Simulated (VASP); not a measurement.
Level of theory: PBE GGA, VASP's PBE PAW potentials (set 64) (plane waves; VASP).

VASP input:

**INCAR**
```
SYSTEM = Ge(100) slab
PREC = Normal
ENCUT = 400
EDIFF = 1E-6
NELM = 100
ALGO = Normal
LREAL = .FALSE.
LASPH = .TRUE.
ISMEAR = 1
SIGMA = 0.1
GGA = PE
LMAXMIX = 4
LWAVE = .FALSE.
LCHARG = .FALSE.
NELMIN = 4
LDIPOL = .TRUE.
IDIPOL = 3
DIPOL = 0.5 0.5 0.5
LVHAR = .TRUE.
LORBIT = 11
```

File POSCAR:
```
Ge(100) slab
1
    4.0706487112     0.0000000000     0.0000000000
    0.0000000000     4.0706487112     0.0000000000
    0.0000000000     0.0000000000    32.5321427141
Ge
12
Direct
  0.2500000000   0.5000000000   0.2558307576
  0.2500000000   1.0000000000   0.3011923910
  0.7500000000   0.0000000000   0.3453277251
  0.7500000000   0.5000000000   0.3894400267
  0.2500000000   0.5000000000   0.4334497423
  0.2500000000   0.0000000000   0.4779013740
  0.7500000000   0.0000000000   0.5220986260
  0.7500000000   0.5000000000   0.5665502577
  0.2500000000   0.5000000000   0.6105599733
  0.2500000000   0.0000000000   0.6546722749
  0.7500000000   0.0000000000   0.6988076090
  0.7500000000   0.5000000000   0.7441692424
```

**KPOINTS**
```
Automatic mesh
0
G
 7 7 1
```

POTCAR, in this order: Ge_d (PBE.64 set). Program: vasp_std. Read from the step before: WAVECAR.

Output of the run:

### OSZICAR
```
       N       E                     dE             d eps       ncg     rms          rms(c)
DAV:   1    -0.512726960064E+02   -0.51273E+02   -0.10913E-04  2948   0.222E-01    0.133E-02
DAV:   2    -0.512726813168E+02    0.14690E-04   -0.31857E-04  3528   0.425E-01    0.127E-02
DAV:   3    -0.512726501725E+02    0.31144E-04   -0.65146E-05  2812   0.205E-01    0.103E-03
DAV:   4    -0.512726507136E+02   -0.54115E-06   -0.56386E-06  3440   0.211E-02
   1 F= -.51272651E+02 E0= -.51272374E+02  d E =-.831640E-03
```

### OUTCAR
```
------------------------ aborting loop because EDIFF is reached ----------------------------------------
  FORCE on cell =-STRESS in cart. coord.  units (eV):
  Direction    XX          YY          ZZ          XY          YZ          ZX
  --------------------------------------------------------------------------------------
  Total       -2.2302688     -0.6216277      0.0020898      0.0000000      0.0000000      0.0000000
  in kB       -6.6286923     -1.8475704      0.0062111      0.0000000      0.0000000      0.0000000
  external PRESSURE =      -2.8233505 kB  Pullay stress =       0.0000000 kB
  volume of cell :      539.06
      direct lattice vectors                 reciprocal lattice vectors
     4.070648711  0.000000000  0.000000000     0.245661090  0.000000000  0.000000000
     0.000000000  4.070648711  0.000000000     0.000000000  0.245661090  0.000000000
     0.000000000  0.000000000 32.532142714     0.000000000  0.000000000  0.030738830
 POSITION                                       TOTAL-FORCE (eV/Angst)
 -----------------------------------------------------------------------------------
      1.01766      2.03532      8.32272         0.000000     -0.000000     -0.017205
      1.01766      0.00000      9.79843         0.000000      0.000000     -0.019788
      3.05299      0.00000     11.23425         0.000000     -0.000000     -0.029311
      3.05299      2.03532     12.66932         0.000000     -0.000000     -0.005133
      1.01766      2.03532     14.10105        -0.000000     -0.000000      0.005233
      1.01766      0.00000     15.54716        -0.000000     -0.000000      0.010709
      3.05299      0.00000     16.98499         0.000000     -0.000000     -0.010709
      3.05299      2.03532     18.43109         0.000000      0.000000     -0.005233
      1.01766      2.03532     19.86282        -0.000000     -0.000000      0.005133
      1.01766      0.00000     21.29789         0.000000     -0.000000      0.029311
      3.05299      0.00000     22.73371        -0.000000     -0.000000      0.019788
      3.05299      2.03532     24.20942        -0.000000     -0.000000      0.017205
 -----------------------------------------------------------------------------------
    total drift:                               -0.000000     -0.000000     -0.000000
  FREE ENERGIE OF THE ION-ELECTRON SYSTEM (eV)
  ---------------------------------------------------
  free  energy   TOTEN  =       -51.2726507136 eV

  energy  without entropy=      -51.2718190737  energy(sigma->0) =      -51.27237350

 total charge

# of ion       s       p       d       tot
------------------------------------------
    1        1.263   0.916   9.985  12.164
    2        1.147   1.206  10.011  12.364
    3        1.149   1.177  10.018  12.345
    4        1.146   1.199  10.015  12.360
    5        1.143   1.201  10.015  12.359
    6        1.142   1.201  10.015  12.358
    7        1.142   1.201  10.015  12.358
    8        1.143   1.201  10.015  12.359
    9        1.146   1.199  10.015  12.360
   10        1.149   1.177  10.018  12.345
   11        1.147   1.206  10.011  12.364
   12        1.263   0.916   9.985  12.164
--------------------------------------------------
tot         13.981  13.798 120.120 147.898
```
(Selected blocks of OUTCAR.)

**OUTCAR**
```
 val. band max:       -0.1910513912   @ k =   0.4286   0.0000   0.0000

 cond. band min:      -0.1753101165   @ k =   0.1429   0.0000   0.0000


 Fermi energy:        -0.1906734364

 k-point     1 :       0.0000    0.0000    0.0000
  band No.  band energies     occupation
      1     -24.7110      2.00000
      2     -24.7096      2.00000
      3     -24.6953      2.00000
      4     -24.6832      2.00000
      5     -24.6717      2.00000
      6     -24.6686      2.00000
      7     -24.6644      2.00000
      8     -24.6389      2.00000
      9     -24.6346      2.00000
     10     -24.6250      2.00000
     11     -24.6246      2.00000
     12     -24.6240      2.00000
     13     -24.5963      2.00000
     14     -24.5859      2.00000
     15     -24.5791      2.00000
     16     -24.5541      2.00000
     17     -24.5408      2.00000
     18     -24.5406      2.00000
     19     -24.5152      2.00000
     20     -24.5111      2.00000
     21     -24.5109      2.00000
     22     -24.5046      2.00000
     23     -24.5040      2.00000
     24     -24.4842      2.00000
     25     -24.4759      2.00000
     26     -24.4703      2.00000
     27     -24.4692      2.00000
     28     -24.4606      2.00000
     29     -24.4547      2.00000
     30     -24.4387      2.00000
     31     -24.4177      2.00000
     32     -24.4151      2.00000
     33     -24.4102      2.00000
     34     -24.4086      2.00000
     35     -24.4060      2.00000
     36     -24.4056      2.00000
     37     -24.4037      2.00000
     38     -24.3997      2.00000
     39     -24.3671      2.00000
     40     -24.3668      2.00000
     41     -24.3250      2.00000
     42     -24.3250      2.00000
     43     -24.2778      2.00000
     44     -24.2778      2.00000
     45     -24.2690      2.00000
     46     -24.2690      2.00000
     47     -24.2627      2.00000
     48     -24.2627      2.00000
     49     -24.1972      2.00000
     50     -24.1972      2.00000
     51     -24.0805      2.00000
...
```

The cell is a thin slab with vacuum, built from Ge (diamond): (100) face.
